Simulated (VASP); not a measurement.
# CH4 (CH4 molecule) in VASP: notebook

One molecule, CH4 (CH4 molecule), is run at these levels: HSE06; tasks: single point.

Everything below comes from runs of VASP 6.6.1. Logs are shortened: lines on timing, memory, paths and dates and some standing lists are left out, and cuts for length are marked.

### Step 1. The structure

The cell holds a molecule in a box, 5 atoms: a = 11.000 Å, b = 11.500 Å, c = 12.000 Å, α = 90.00°, β = 90.00°, γ = 90.00°.

### Step 2. Single point, HSE06

POSCAR reads:

```
H4C
1.0
   11.0000000000      0.0000000000      0.0000000000
    0.0000000000     11.5000000000      0.0000000000
    0.0000000000      0.0000000000     12.0000000000
C H
1 4
Direct
    0.5000000000      0.5000000000      0.5000000000
    0.5571179483      0.5546334229      0.5523562673
    0.4428820517      0.4453665771      0.5523562673
    0.5571179483      0.4453665771      0.4476437327
    0.4428820517      0.5546334229      0.4476437327
```

INCAR.step1 reads:

```
PREC = Accurate
ENCUT = 520
EDIFF = 1E-5
ISMEAR = 0
SIGMA = 0.01
LREAL = F
LASPH = T
NELM = 80
ALGO = Normal
ISIF = 2
LWAVE = T
LCHARG = F
NBANDS = 12
GGA = PE
LUSENCCL = F
```

INCAR.step2 reads:

```
PREC = Accurate
ENCUT = 520
EDIFF = 1E-6
ISMEAR = 0
SIGMA = 0.01
LREAL = F
LASPH = T
NELM = 80
ALGO = Normal
ISIF = 2
LWAVE = F
LCHARG = F
GGA = PE
LHFCALC = T
HFSCREEN = 0.2079
PRECFOCK = Fast
NBANDS = 12
ISTART = 1
LUSENCCL = F
```

KPOINTS reads:

```
regular mesh
0
Gamma
  1 1 1
```

Potentials or basis: VASP PAW PBE potentials, release 64 (C, H).

Started as:

```sh
cat potpaw_PBE.64/C/POTCAR potpaw_PBE.64/H/POTCAR > POTCAR
cp INCAR.step1 INCAR
mpirun -np 1 vasp_gam > vasp.out
cp INCAR.step2 INCAR
mpirun -np 1 vasp_gam > vasp.out
```

OUTCAR:

```text
PREC = Accurate
   ENCUT = 520
   EDIFF = 1E-6
   ISMEAR = 0
   LREAL = F
   LASPH = T
   NELM = 80
   ISIF = 2
   GGA = PE
   LHFCALC = T
   HFSCREEN = 0.2079
   PRECFOCK = Fast
   ISTART = 1

 ion  position               nearest neighbor table
   1  0.500  0.500  0.500-   2 1.09   3 1.09   4 1.09   5 1.09
   2  0.557  0.555  0.552-   1 1.09
   3  0.443  0.445  0.552-   1 1.09
   4  0.557  0.445  0.448-   1 1.09
   5  0.443  0.555  0.448-   1 1.09

  LATTYP: Found a simple orthorhombic cell.
 ALAT       =    11.0000000000
 B/A-ratio  =     1.0454545455
 C/A-ratio  =     1.0909090909

  Lattice vectors:

 A1 = (  11.0000000000,   0.0000000000,   0.0000000000)
 A2 = (   0.0000000000,  11.5000000000,   0.0000000000)
 A3 = (   0.0000000000,   0.0000000000,  12.0000000000)

Analysis of symmetry for initial positions (statically):
=====================================================================
 Subroutine PRICEL returns:
 Original cell was already a primitive cell.

 Routine SETGRP: Setting up the symmetry group for a
 simple orthorhombic supercell.

 Subroutine GETGRP returns: Found  4 space group operations
 (whereof  4 operations were pure point group operations)
 out of a pool of  8 trial point group operations.

The static configuration has the point symmetry D_2 .

Analysis of symmetry for dynamics (positions and initial velocities):
=====================================================================
 Subroutine PRICEL returns:
 Original cell was already a primitive cell.

 Routine SETGRP: Setting up the symmetry group for a
 simple orthorhombic supercell.

 Subroutine GETGRP returns: Found  4 space group operations
 (whereof  4 operations were pure point group operations)
 out of a pool of  8 trial point group operations.

The dynamic configuration has the point symmetry D_2 .

 Subroutine INISYM returns: Found  4 space group operations
 (whereof  4 operations are pure point group operations),
 and found     1 'primitive' translations

----------------------------------------------------------------------------------------

                                     Primitive cell

  volume of cell :    1518.0000

  direct lattice vectors                    reciprocal lattice vectors
    11.000000000  0.000000000  0.000000000     0.090909091  0.000000000  0.000000000
     0.000000000 11.500000000  0.000000000     0.000000000  0.086956522  0.000000000
     0.000000000  0.000000000 12.000000000     0.000000000  0.000000000  0.083333333

  length of vectors
    11.000000000 11.500000000 12.000000000     0.090909091  0.086956522  0.083333333

  position of ions in fractional coordinates (direct lattice)
     0.500000000  0.500000000  0.500000000
     0.557117948  0.554633423  0.552356267
     0.442882052  0.445366577  0.552356267
     0.557117948  0.445366577  0.447643733
     0.442882052  0.554633423  0.447643733

  ion indices of the primitive-cell ions
   primitive index   ion index
                 1           1
                 2           2
                 3           3
                 4           4
                 5           5

----------------------------------------------------------------------------------------

 KPOINTS: regular mesh

Automatic generation of k-mesh.
 Grid dimensions read from file:
 generate k-points for:    1    1    1

 Generating k-lattice:

  Cartesian coordinates                     Fractional coordinates (reciprocal lattice)
     0.090909091  0.000000000  0.000000000     1.000000000  0.000000000  0.000000000
     0.000000000  0.086956522  0.000000000     0.000000000  1.000000000  0.000000000
     0.000000000  0.000000000  0.083333333     0.000000000  0.000000000  1.000000000

  Length of vectors
     0.090909091  0.086956522  0.083333333

  Shift w.r.t. Gamma in fractional coordinates (k-lattice)
     0.000000000  0.000000000  0.000000000

 Subroutine IBZKPT returns following result:
 ===========================================

 Found      1 irreducible k-points:

 Following reciprocal coordinates:
            Coordinates               Weight
  0.000000  0.000000  0.000000      1.000000
   k-points           NKPTS =      1   k-points in BZ     NKDIM =      1   number of bands    NBANDS=     12
   number of dos      NEDOS =    301   number of ions     NIONS =      5
   total plane-waves  NPLWV = 680400
   dimension x,y,z NGX =    84 NGY =   90 NGZ =   90
   dimension x,y,z NGXF=   168 NGYF=  180 NGZF=  180
   ions per type =               1   4
   NGX,Y,Z   is equivalent  to a cutoff of  12.70, 13.01, 12.47 a.u.
   NGXF,Y,Z  is equivalent  to a cutoff of  25.39, 26.02, 24.94 a.u.
 SYSTEM =  unknown system
   PREC   = accura    normal or accurate (medium, high low for compatibility)
   ISTART =      1    job   : 0-new  1-cont  2-samecut
   ICHARG =      0    charge: 1-file 2-atom 10-const
   ISPIN  =      1    spin polarized calculation?
   LNONCOLLINEAR =      F non collinear calculations
   LSORBIT =      F    spin-orbit coupling
   LASPH  =      T    aspherical Exc in radial PAW
   ENCUT  =  520.0 eV  38.22 Ry    6.18 a.u.  20.45 21.38 22.31*2*pi/ulx,y,z
   NELM   =     80;   NELMIN=  2; NELMDL=  0     # of ELM steps
   EDIFF  = 0.1E-05   stopping-criterion for ELM
   LREAL  =      F    real-space projection
   EDIFFG = 0.1E-04   stopping-criterion for IOM
   NSW    =      0    number of steps for IOM
   IBRION =     -1    ionic relax: 0-MD 1-quasi-New 2-CG
   NFREE  =      0    steps in history (QN), initial steepest desc. (CG)
   ISIF   =      2    stress and relaxation
   ISYM   =      3    0-nonsym 1-usesym 2-fastsym
   POTIM  = 0.5000    time-step for ionic-motion
   TEBEG  =    0.0;   TEEND  =   0.0 temperature during run
   PSTRESS=    0.0 pullay stress
   NELECT =       8.0000    total number of electrons
   NUPDOWN=      -1.0000    fix difference up-down
   EMIN   =  10.00;   EMAX   =-10.00  energy-range for DOS
   EFERMI =   0.00;   METHOD = LEGACY
   ISMEAR =     0;   SIGMA  =   0.01  broadening in eV -4-tet -1-fermi 0-gaus
   EFERMI_NEDOS =   21; number of points for ismear=-14 and -15
   IALGO  =     38    algorithm
   IMIX   =      1    mixing-type and parameters
     AMIX     =   0.40;   BMIX     =  1.00
     AMIX_MAG =   1.60;   BMIX_MAG =  1.00
  volume/ion in A,a.u.               =     303.60      2048.79
  Fermi-wavevector in a.u.,A,eV,Ry     =   0.284892  0.538369  1.104299  0.081164
  Thomas-Fermi vector in A             =   1.138136
   LORBIT       =      0    0 simple, 1 ext, 2 COOP (PROOUT), +10 PAW based schemes
   GGA     = PE    functional components
   LHFCALC =     T    Hartree Fock is set to
   PRECFOCK=fast      Normal, Fast or Accurate (Low or Medium for compatibility)
   ENCUT4O =  -1.0   cutoff for four orbital integrals eV
   NKREDX  =     1    reduce k-point grid by
   NKREDY  =     1    reduce k-point grid by
   NKREDZ  =     1    reduce k-point grid by
   AEXX    =    0.2500 exact exchange contribution
   HFSCREEN=    0.2079 screening length (either q_TF or 0.3 A-1)
   HFSCREENC=   0.2079 screening length for correlation (either q_TF or 0.3 A-1)
   ENCUTFOCK=  -1.0 apply spherical cutoff to Coloumb kernel
   IVDW    =     0    specifies the selected vdW correction
   LEPSILON=     F    determine dielectric tensor
   LRPA    =     F    only Hartree local field effects (RPA)
 non-spin polarized calculation
 Gauss-broadening in eV      SIGMA  =   0.01
  energy-cutoff  :      520.00
  volume of cell :     1518.00
 maximum number of plane-waves:     20458
 NGX is ok and might be reduce to    84
  NGX = 42; NGY = 48; NGZ = 48

 number of electron       8.0000003 magnetization

 Free energy of the ion-electron system (eV)
  ---------------------------------------------------
  ext. energy  EPLUGINS =         0.00000000
  ---------------------------------------------------
  free energy    TOTEN  =       -27.58740994 eV

  energy without entropy =      -27.58740994  energy(sigma->0) =      -27.58740994

 E-fermi : -10.4377     XC(G=0):  -0.5375

 val. band max:      -10.5005201394   @ k =   0.0000   0.0000   0.0000
 cond. band min:      -0.4280127007   @ k =   0.0000   0.0000   0.0000
 fundamental gap:     10.0725074387
 Fermi energy:       -10.4377028573

 k-point     1 :       0.0000    0.0000    0.0000
  band No.  band energies     occupation
      1     -18.9577      2.00000
      2     -10.5008      2.00000
      3     -10.5007      2.00000
      4     -10.5005      2.00000
      5      -0.4280      0.00000
      6       0.6425      0.00000
      7       0.6912      0.00000
      8       0.7723      0.00000
      9       0.8634      0.00000
     10       0.8660      0.00000
     11       0.9599      0.00000
     12       1.6760      0.00000

------------------------ aborting loop because EDIFF is reached ----------------------------------------

  FORCE on cell =-STRESS in cart. coord.  units (eV):
  Direction    XX          YY          ZZ          XY          YZ          ZX
  --------------------------------------------------------------------------------------
  -------------------------------------------------------------------------------------
  Total       -0.0192583     -0.0152559     -0.0176872      0.0000000      0.0000000      0.0000000
  in kB       -0.0203262     -0.0161019     -0.0186680      0.0000000      0.0000000      0.0000000
  external PRESSURE =      -0.0183654 kB  Pullay stress =       0.0000000 kB

 VOLUME and BASIS-vectors are now :
 -----------------------------------------------------------------------------
  energy-cutoff  :      520.00
  volume of cell :     1518.00
      direct lattice vectors                 reciprocal lattice vectors
    11.000000000  0.000000000  0.000000000     0.090909091  0.000000000  0.000000000
     0.000000000 11.500000000  0.000000000     0.000000000  0.086956522  0.000000000
     0.000000000  0.000000000 12.000000000     0.000000000  0.000000000  0.083333333

 POSITION                                       TOTAL-FORCE (eV/Angst)
 -----------------------------------------------------------------------------------
      5.50000      5.75000      6.00000         0.000000      0.000000     -0.000000
      6.12830      6.37828      6.62828         0.011428      0.019495      0.017674
      4.87170      5.12172      6.62828        -0.011428     -0.019495      0.017674
      6.12830      5.12172      5.37172         0.011428     -0.019495     -0.017674
      4.87170      6.37828      5.37172        -0.011428      0.019495     -0.017674
 -----------------------------------------------------------------------------------
    total drift:                                0.000000      0.000000     -0.000002

  FREE ENERGIE OF THE ION-ELECTRON SYSTEM (eV)
  ---------------------------------------------------
  free  energy   TOTEN  =       -27.5874099379 eV

  energy  without entropy=      -27.5874099379  energy(sigma->0) =      -27.58740994
```

It took 36 s on 1 × NVIDIA H100 80GB with 1 thread of AMD EPYC 7R13 (Zen 3), shared host; peak memory 1.7 GiB.

Results:

| Item | Value |
| --- | --- |
| Free energy | -27.5874 eV |
| Largest force | 0.029 eV/Å |
| Gap between the frontier levels | 10.07 eV |

Forces on the atoms (eV/Å):
```
C    0.000  0.000  0.000
H    0.011  0.019  0.018
H   -0.011 -0.019  0.018
H    0.011 -0.019 -0.018
H   -0.011  0.019 -0.018
```

Levels at points of the mesh, in eV from the valence-band top:
```tsv
k point	band 1	band 2	band 3	band 4	band 5	band 6	band 7	band 8
(0.00, 0.00, 0.00)	-8.46	0.00	0.00	0.00	10.07	11.14	11.19	11.27
```

Caveat: the PAW data sets were made with another functional, which shifts forces and pressure a little.

### Step 3. Single point, HSE06

POSCAR reads:

```
H4C
1.0
   11.0000000000      0.0000000000      0.0000000000
    0.0000000000     11.5000000000      0.0000000000
    0.0000000000      0.0000000000     12.0000000000
C H
1 4
Direct
    0.5000000000      0.5000000000      0.5000000000
    0.5574864055      0.5549855806      0.5526934804
    0.4425135945      0.4450144194      0.5526934804
    0.5574864055      0.4450144194      0.4473065196
    0.4425135945      0.5549855806      0.4473065196
```

INCAR.step1 reads:

```
SYSTEM = H4C
  PREC = Accurate
  ENCUT = 520
  EDIFF = 1E-5
  ISMEAR = 0
  SIGMA = 0.01
  LREAL = .False.
  LASPH = .True.
  NELM = 60
  ALGO = Normal
  ISIF = 2
  LWAVE = .True.
  LCHARG = .False.
  NBANDS = 12
  GGA = PE
  LUSENCCL = .False.
```

INCAR.step2 reads:

```
SYSTEM = H4C
  PREC = Accurate
  ENCUT = 520
  EDIFF = 1E-6
  ISMEAR = 0
  SIGMA = 0.01
  LREAL = .False.
  LASPH = .True.
  NELM = 60
  ALGO = Normal
  ISIF = 2
  LWAVE = .False.
  LCHARG = .False.
  GGA = PE
  LHFCALC = .True.
  HFSCREEN = 0.2079
  PRECFOCK = Fast
  NBANDS = 12
  ISTART = 1
  LUSENCCL = .False.
```

KPOINTS reads:

```
regular mesh
0
Gamma
  1 1 1
  0 0 0
```

Potentials or basis: VASP PAW PBE potentials, release 64 (C, H).

Started as:

```sh
cat potpaw_PBE.64/C/POTCAR potpaw_PBE.64/H/POTCAR > POTCAR
cp INCAR.step1 INCAR
mpirun -np 1 vasp_gam > vasp.out
cp INCAR.step2 INCAR
mpirun -np 1 vasp_gam > vasp.out
```

Run time: 39 s. Hardware: 1 × NVIDIA H100 80GB with 1 thread of AMD EPYC 7R13 (Zen 3), shared host; peak memory 1.7 GiB.

Results (log left out):

- Free energy: -27.5849 eV
- Largest force: 0.208 eV/Å
- Gap between the frontier levels: 10.03 eV

Forces on the atoms (eV/Å):
```
C    0.000  0.000  0.000
H   -0.124 -0.117 -0.118
H    0.124  0.117 -0.118
H   -0.124  0.117  0.118
H    0.124 -0.117  0.118
```

Levels at points of the mesh, in eV from the valence-band top:
| k point | band 1 | band 2 | band 3 | band 4 | band 5 | band 6 | band 7 | band 8 |
| --- | --- | --- | --- | --- | --- | --- | --- | --- |
| (0.00, 0.00, 0.00) | -8.43 | 0.00 | 0.00 | 0.00 | 10.03 | 11.11 | 11.16 | 11.24 |

Caveat: the PAW data sets were made with another functional, which shifts forces and pressure a little.
